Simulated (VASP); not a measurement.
Computed with r2SCAN meta-GGA, VASP's PBE PAW potentials (set 64) (plane waves; VASP).

The input files of a VASP run:

### KPOINTS
```
Automatic mesh
0
Gamma
8 8 8
0 0 0
```

INCAR:
```
ALGO=Normal
EDIFF=1E-6
EDIFFG=-0.02
ENCUT=520
IBRION=2
ISIF=3
ISMEAR=1
LASPH=.TRUE.
LCHARG=.FALSE.
LMAXMIX=4
LMIXTAU=.TRUE.
LREAL=.FALSE.
LWAVE=.FALSE.
METAGGA=R2SCAN
NELM=100
NSW=60
PREC=Accurate
SIGMA=0.1
SYSTEM=Mg2Ge
```

File POSCAR:
```
Mg2Ge
1
   -0.0000000000     3.1746179982     3.1746179982
    3.1746179982     0.0000000000     3.1746179982
    3.1746179982     3.1746179982    -0.0000000000
Mg Ge
2 1
Direct
  0.2500000000   0.2500000000   0.2500000000
  0.7500000000   0.7500000000   0.7500000000
  0.0000000000   0.0000000000   1.0000000000
```

POTCAR, in this order: Mg Ge_d (PBE.64 set). Program: vasp_std.

The resulting files:

**OSZICAR**
```
       N       E                     dE             d eps       ncg     rms          rms(c)
DAV:   1     0.693571003689E+02    0.69357E+02   -0.95647E+03   784   0.243E+03
DAV:   2    -0.137147686520E+02   -0.83072E+02   -0.80169E+02   789   0.445E+02
DAV:   3    -0.247493860000E+02   -0.11035E+02   -0.10949E+02   969   0.106E+02
DAV:   4    -0.250731546237E+02   -0.32377E+00   -0.32370E+00   844   0.197E+01
DAV:   5    -0.250808442433E+02   -0.76896E-02   -0.76894E-02   963   0.326E+00    0.354E+00
DAV:   6    -0.232859400439E+02    0.17949E+01   -0.90691E-01   889   0.778E+00    0.188E+00
DAV:   7    -0.232108175094E+02    0.75123E-01   -0.53070E-01   884   0.554E+00    0.539E-01
DAV:   8    -0.235812882087E+02   -0.37047E+00   -0.27373E-01   819   0.640E+00    0.387E-01
DAV:   9    -0.232273447095E+02    0.35394E+00   -0.91724E-02   769   0.342E+00    0.180E-01
DAV:  10    -0.232226073073E+02    0.47374E-02   -0.68522E-03   814   0.730E-01    0.122E-01
DAV:  11    -0.232224751870E+02    0.13212E-03   -0.25037E-03   859   0.809E-01    0.311E-02
DAV:  12    -0.232266473748E+02   -0.41722E-02   -0.42918E-03   759   0.703E-01    0.206E-02
DAV:  13    -0.232268547697E+02   -0.20739E-03   -0.39476E-04   819   0.178E-01    0.190E-02
DAV:  14    -0.232269152338E+02   -0.60464E-04   -0.19270E-04   774   0.165E-01    0.134E-02
DAV:  15    -0.232266812997E+02    0.23393E-03   -0.73315E-05   779   0.938E-02    0.668E-03
DAV:  16    -0.232268777044E+02   -0.19640E-03   -0.96833E-05   764   0.831E-02    0.136E-02
DAV:  17    -0.232268939654E+02   -0.16261E-04   -0.10887E-05   874   0.326E-02    0.119E-02
DAV:  18    -0.232268939469E+02    0.18528E-07   -0.15568E-07   527   0.312E-03
   1 F= -.23226894E+02 E0= -.23226935E+02  d E =-.232269E+02
       N       E                     dE             d eps       ncg     rms          rms(c)
DAV:   1    -0.232374944999E+02   -0.10601E-01   -0.14395E-01   969   0.736E+00    0.575E-01
DAV:   2    -0.232292639163E+02    0.82306E-02   -0.13243E-02   904   0.205E+00    0.294E-01
DAV:   3    -0.232269648105E+02    0.22991E-02   -0.31944E-03   927   0.876E-01    0.861E-02
DAV:   4    -0.232267323781E+02    0.23243E-03   -0.19869E-04   817   0.235E-01    0.345E-02
DAV:   5    -0.232268062657E+02   -0.73888E-04   -0.67912E-05   754   0.131E-01    0.118E-02
DAV:   6    -0.232267444331E+02    0.61833E-04   -0.33384E-05   754   0.714E-02    0.478E-03
DAV:   7    -0.232267513841E+02   -0.69510E-05   -0.85352E-06   754   0.336E-02    0.159E-03
DAV:   8    -0.232267370856E+02    0.14298E-04   -0.86180E-07   560   0.118E-02    0.289E-04
DAV:   9    -0.232267374721E+02   -0.38656E-06   -0.76475E-08   382   0.368E-03
   2 F= -.23226737E+02 E0= -.23226779E+02  d E =0.156475E-03
       N       E                     dE             d eps       ncg     rms          rms(c)
DAV:   1    -0.232313518211E+02   -0.46147E-02   -0.58794E-02   959   0.462E+00    0.371E-01
DAV:   2    -0.232280138322E+02    0.33380E-02   -0.53879E-03   904   0.133E+00    0.190E-01
DAV:   3    -0.232270835745E+02    0.93026E-03   -0.12598E-03   909   0.553E-01    0.566E-02
DAV:   4    -0.232270259983E+02    0.57576E-04   -0.85699E-05   784   0.149E-01    0.228E-02
DAV:   5    -0.232270125210E+02    0.13477E-04   -0.34661E-05   754   0.900E-02    0.780E-03
DAV:   6    -0.232270210295E+02   -0.85085E-05   -0.13636E-05   754   0.447E-02    0.314E-03
DAV:   7    -0.232270037553E+02    0.17274E-04   -0.25526E-06   754   0.183E-02    0.950E-04
DAV:   8    -0.232270053403E+02   -0.15849E-05   -0.28680E-07   402   0.681E-03    0.150E-04
DAV:   9    -0.232270053135E+02    0.26772E-07   -0.26480E-08   377   0.219E-03
   3 F= -.23227005E+02 E0= -.23227047E+02  d E =-.111367E-03
```

### OUTCAR
```
------------------------ aborting loop because EDIFF is reached ----------------------------------------
  FORCE on cell =-STRESS in cart. coord.  units (eV):
  Direction    XX          YY          ZZ          XY          YZ          ZX
  --------------------------------------------------------------------------------------
  Total        0.0080439      0.0080439      0.0080439     -0.0000000      0.0000000     -0.0000000
  in kB        0.2008324      0.2008324      0.2008324     -0.0000000      0.0000000     -0.0000000
  external PRESSURE =       0.2008324 kB  Pullay stress =       0.0000000 kB
  volume of cell :       64.17
      direct lattice vectors                 reciprocal lattice vectors
     0.000000000  3.177643415  3.177643415    -0.157349310  0.157349310  0.157349310
     3.177643415  0.000000000  3.177643415     0.157349310 -0.157349310  0.157349310
     3.177643415  3.177643415  0.000000000     0.157349310  0.157349310 -0.157349310
 POSITION                                       TOTAL-FORCE (eV/Angst)
 -----------------------------------------------------------------------------------
      1.58882      1.58882      1.58882        -0.000000     -0.000000     -0.000000
      4.76647      4.76647      4.76647         0.000000      0.000000      0.000000
      0.00000      0.00000      0.00000        -0.000000     -0.000000     -0.000000
 -----------------------------------------------------------------------------------
    total drift:                               -0.000000      0.000000     -0.000000
  FREE ENERGIE OF THE ION-ELECTRON SYSTEM (eV)
  ---------------------------------------------------
  free  energy   TOTEN  =       -23.2270053135 eV

  energy  without entropy=      -23.2271293846  energy(sigma->0) =      -23.22704667

 reached required accuracy - stopping structural energy minimisation
```
(Selected blocks of OUTCAR.)

**CONTCAR**
```
Mg2Ge
   1.00000000000000
     0.0000000000000000    3.1776434150279398    3.1776434150279398
     3.1776434150279398    0.0000000000000000    3.1776434150279398
     3.1776434150279398    3.1776434150279398    0.0000000000000000
  Mg              Ge
     2     1
Direct
     0.2500000000000000    0.2500000000000000    0.2500000000000000
     0.7500000000000000    0.7500000000000000    0.7500000000000000
     0.0000000000000000    0.0000000000000000    0.0000000000000000
```

OUTCAR:
```
 val. band max:        3.4808275037   @ k =   0.0000   0.0000   0.0000

 cond. band min:       3.9120557722   @ k =   0.5000   0.5000   0.0000


 Fermi energy:         3.5484193887

 k-point     1 :       0.0000    0.0000    0.0000
  band No.  band energies     occupation
      1     -20.7030      2.00000
      2     -20.7030      2.00000
      3     -20.7029      2.00000
      4     -20.6824      2.00000
      5     -20.6824      2.00000
      6      -6.7186      2.00000
      7       3.4808      1.90289
      8       3.4808      1.90237
      9       3.4808      1.90237
     10       5.1671     -0.00000
     11       6.6639      0.00000
     12       6.6639      0.00000
     13       6.6639      0.00000

 k-point     2 :       0.1250    0.0000    0.0000
  band No.  band energies     occupation
      1     -20.7029      2.00000
      2     -20.7027      2.00000
      3     -20.7027      2.00000
      4     -20.6824      2.00000
      5     -20.6824      2.00000
      6      -6.5809      2.00000
      7       2.1852      2.00000
      8       3.3193      2.00559
      9       3.3193      2.00560
     10       5.6737      0.00000
     11       6.9540      0.00000
     12       6.9540      0.00000
     13       7.2581      0.00000

 k-point     3 :       0.2500    0.0000    0.0000
  band No.  band energies     occupation
      1     -20.7028      2.00000
      2     -20.7022      2.00000
      3     -20.7022      2.00000
      4     -20.6823      2.00000
      5     -20.6823      2.00000
      6      -6.1954      2.00000
      7       0.4431      2.00000
      8       3.0187      2.00000
      9       3.0188      2.00000
     10       5.4275     -0.00000
     11       7.1156      0.00000
     12       7.1156      0.00000
     13       8.8856      0.00000

 k-point     4 :       0.3750    0.0000    0.0000
  band No.  band energies     occupation
      1     -20.7026      2.00000
      2     -20.7018      2.00000
      3     -20.7018      2.00000
...
```

The compound is Mg2Ge in the antifluorite structure. This run relaxes it. Symmetry was kept, so distortions that lower it aren't found. The start is the result of an earlier pass.
